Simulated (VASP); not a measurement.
VASP runs on Pd₂SrSi₂ (space group I4/mmm) share one base input (LDA (Ceperley-Alder, Perdew-Zunger), plane waves, VASP's LDA PAW potentials (set 64)) and change the settings named in each case.

INCAR:
```
SYSTEM = Sr(SiPd)2
PREC = Accurate
ENCUT = 300
EDIFF = 1E-6
NELM = 100
ALGO = Normal
LREAL = .FALSE.
LASPH = .TRUE.
ISMEAR = 0
SIGMA = 0.2
LMAXMIX = 4
LWAVE = .FALSE.
LCHARG = .FALSE.
ISIF = 2
```

### KPOINTS
```
Automatic
0
gamma
 9 9 9
```

**POSCAR**
```
Sr(SiPd)2
1
   -2.1521750000     2.1521750000     5.0001750000
    2.1521750000    -2.1521750000     5.0001750000
    2.1521750000     2.1521750000    -5.0001750000
Sr Si Pd
1 2 2
Direct
  0.0000000000   0.0000000000   0.0000000000
  0.3736100000   0.3736100000   0.0000000000
  0.6263900000   0.6263900000   0.0000000000
  0.2500000000   0.7500000000   0.5000000000
  0.7500000000   0.2500000000   0.5000000000
```

POTCAR, in this order: Sr_sv Si Pd (LDA.64 set). Program: vasp_std.

| change | E(σ→0) (eV/atom) | pressure (GPa) | largest force (eV/Å) | −TS (eV) |
|---|---|---|---|---|
| base run | -6.1676 | -5.37 | 0.246 | -0.0606 |
| GGA = PS, POTCAR Sr_sv Si Pd (PBE.64 set) | -5.8441 | ? | ? | ? |
| GGA_COMPAT = .FALSE., LNONCOLLINEAR = .TRUE., LSORBIT = .TRUE., MAGMOM = 0.0 0.0 0.0 0.0 0.0 0.0 0.0 0.0 0.0 0.0 0.0 0.0 0.0 0.0 0.0, program vasp_ncl | -6.2010 | ? | ? | ? |
| KPOINTS 2×2×2 Γ-centred mesh | -6.3138 | -7.30 | 1.031 | -0.0450 |

Q: Fill in the missing entries.

A: 
- GGA_COMPAT = .FALSE., LNONCOLLINEAR = .TRUE., LSORBIT = .TRUE., MAGMOM = 0.0 0.0 0.0 0.0 0.0 0.0 0.0 0.0 0.0 0.0 0.0 0.0 0.0 0.0 0.0, program vasp_ncl, pressure (GPa): -5.40
- GGA_COMPAT = .FALSE., LNONCOLLINEAR = .TRUE., LSORBIT = .TRUE., MAGMOM = 0.0 0.0 0.0 0.0 0.0 0.0 0.0 0.0 0.0 0.0 0.0 0.0 0.0 0.0 0.0, program vasp_ncl, largest force (eV/Å): 0.242
- GGA_COMPAT = .FALSE., LNONCOLLINEAR = .TRUE., LSORBIT = .TRUE., MAGMOM = 0.0 0.0 0.0 0.0 0.0 0.0 0.0 0.0 0.0 0.0 0.0 0.0 0.0 0.0 0.0, program vasp_ncl, −TS (eV): -0.0605
- GGA = PS, POTCAR Sr_sv Si Pd (PBE.64 set), pressure (GPa): -2.60
- GGA = PS, POTCAR Sr_sv Si Pd (PBE.64 set), largest force (eV/Å): 0.115
- GGA = PS, POTCAR Sr_sv Si Pd (PBE.64 set), −TS (eV): -0.0604

Energies of different potentials or functionals have different zeros.  At 300 eV the pressure can carry a Pulay error.

Left out are runs that ran out of time, are held back, or changed the cell or the kind of run, fixed moments of cells without a moment, rows past the twelfth, gaps on odd meshes, pressures of charged cells and columns that move by less than the noise.

The structure comes from a computed database's Pd2SrSi2 entry; how it stands against other phases isn't given here. The cell was not relaxed at this level, forces remain on its atoms.
